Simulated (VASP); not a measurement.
Here is the system:

```
CELL_PARAMETERS angstrom
      3.28535     0.00000     0.00000
     -1.64268     2.84520     0.00000
      0.00000     0.00000    19.39069
ATOMIC_POSITIONS crystal
  Mo 0.66667 0.33333 0.50000
  Se 0.33333 0.66667 0.58638
  Se 0.33333 0.66667 0.41362
```

All values below come from HSE06 screened hybrid (exact exchange on a k-mesh reduced by 3x3x1), VASP's PBE PAW potentials (set 64) (plane waves; VASP). Numerical set-up: PREC = Normal, EDIFF = 1E-5, 400 eV cut-off, 12×12×1 Γ-centred mesh, Gaussian smearing of 0.050 eV, potentials Mo Se.

Exact exchange is summed on a reduced mesh (NKRED).

Problem. Estimate the energy per atom (σ→0), largest force.

Solution. 
The energy per atom (σ→0) is -7.983 eV/atom and the largest force comes out as 0.475 eV/Å.

Only differences to runs with the same potentials and settings are physical.

The cell is a sheet with vacuum, built from MoSe2 (2H layered). The cell's shape comes from a PBE relaxation.
